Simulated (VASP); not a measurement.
Method: PBE GGA, VASP's PBE PAW potentials (set 64) (plane waves; VASP).

VASP input:

**INCAR**
```
# general
SYSTEM = KCl
PREC   = Accurate
ENCUT  = 400
LREAL  = .FALSE.
LASPH  = .TRUE.

# electronic loop
EDIFF  = 1E-6
NELM   = 100
ALGO   = Normal

# smearing
ISMEAR = 0
SIGMA  = 0.05

# functional
GGA    = PE

# ions
ISIF   = 2

# output
LWAVE  = .FALSE.
LCHARG = .FALSE.
```

KPOINTS:
```
Automatic mesh
0
Gamma
7 7 7
0 0 0
```

POSCAR:
```
KCl
1
    0.0000000000     3.1270520000     3.1375840000
    3.1364140000     0.0000000000     3.1375840000
    3.1364140000     3.1270520000     0.0000000000
K Cl
1 1
Direct
  0.0000000000   0.0000000000   0.0000000000
  0.4881020000   0.5118980000   0.5118980000
```

POTCAR, in this order: K_sv Cl (PBE.64 set). Program: vasp_std.

The resulting files:

File OUTCAR:
```
 ion  position               nearest neighbor table
   1  0.000  0.000  0.000-   2 3.06   2 3.13   2 3.13   2 3.14   2 3.14   2 3.21
   2  0.488  0.512  0.512-   1 3.06   1 3.13   1 3.13   1 3.14   1 3.14   1 3.21
  LATTYP: Found a face centered orthorhombic cell.
 ALAT       =     6.2541040000
 B/A-ratio  =     1.0029938741
 C/A-ratio  =     1.0033680284
 Subroutine PRICEL returns:
 Original cell was already a primitive cell.
 Subroutine GETGRP returns: Found  4 space group operations
The static configuration has the point symmetry C_2v.
The dynamic configuration has the point symmetry C_2v.
 Subroutine INISYM returns: Found  4 space group operations
 Subroutine IBZKPT returns following result:
 Found     64 irreducible k-points:

 Following reciprocal coordinates:
            Coordinates               Weight
  0.000000  0.000000  0.000000      1.000000
  0.142857 -0.000000 -0.000000      8.000000
  0.285714  0.000000  0.000000      8.000000
  0.428571 -0.000000 -0.000000      8.000000
  0.142857  0.142857  0.000000      2.000000
  0.285714  0.142857  0.000000      8.000000
  0.428571  0.142857 -0.000000      8.000000
...
```

File OSZICAR:
```
       N       E                     dE             d eps       ncg     rms          rms(c)
DAV:   1     0.932617037482E+02    0.93262E+02   -0.63170E+03  1536   0.974E+02
DAV:   2    -0.170175432590E+01   -0.94963E+02   -0.89121E+02  2016   0.252E+02
DAV:   3    -0.690525685368E+01   -0.52035E+01   -0.51823E+01  2004   0.561E+01
DAV:   4    -0.708315597987E+01   -0.17790E+00   -0.17771E+00  2600   0.958E+00
DAV:   5    -0.708429551263E+01   -0.11395E-02   -0.11395E-02  2036   0.822E-01    0.340E+00
DAV:   6    -0.679592443502E+01    0.28837E+00   -0.54544E-01  1860   0.408E+00    0.279E+00
DAV:   7    -0.678108588419E+01    0.14839E-01   -0.13586E-01  1972   0.222E+00    0.161E+00
DAV:   8    -0.679363579808E+01   -0.12550E-01   -0.20279E-02  2088   0.120E+00    0.187E-01
DAV:   9    -0.679438318740E+01   -0.74739E-03   -0.11764E-03  2052   0.231E-01    0.103E-01
DAV:  10    -0.679506377961E+01   -0.68059E-03   -0.68073E-04  1812   0.201E-01    0.122E-02
DAV:  11    -0.679507398703E+01   -0.10207E-04   -0.17802E-05  2220   0.295E-02    0.576E-03
DAV:  12    -0.679507737070E+01   -0.33837E-05   -0.46270E-06  1908   0.167E-02    0.242E-03
DAV:  13    -0.679507744010E+01   -0.69399E-07   -0.22663E-07  1520   0.418E-03
   1 F= -.67950774E+01 E0= -.67950774E+01  d E =-.446009E-17
```

File OUTCAR:
```
------------------------ aborting loop because EDIFF is reached ----------------------------------------
  FORCE on cell =-STRESS in cart. coord.  units (eV):
  Direction    XX          YY          ZZ          XY          YZ          ZX
  --------------------------------------------------------------------------------------
  Total        0.4403815      0.4277141      0.3750162      0.0000000      0.0000000      0.0000000
  in kB       11.4642534     11.1344885      9.7626288      0.0000000      0.0000000      0.0000000
  external PRESSURE =      10.7871235 kB  Pullay stress =       0.0000000 kB
  volume of cell :       61.55
      direct lattice vectors                 reciprocal lattice vectors
     0.000000000  3.127052000  3.137584000    -0.159417730  0.159895007  0.159358283
     3.136414000  0.000000000  3.137584000     0.159417730 -0.159895007  0.159358283
     3.136414000  3.127052000  0.000000000     0.159417730  0.159895007 -0.159358283
  FREE ENERGIE OF THE ION-ELECTRON SYSTEM (eV)
  ---------------------------------------------------
  free  energy   TOTEN  =        -6.7950774401 eV

  energy  without entropy=       -6.7950774401  energy(sigma->0) =       -6.79507744
```
(Selected blocks of OUTCAR.)

The compound is KCl in the rock salt structure. The cell was not relaxed at this level, atoms are displaced from their ideal sites.
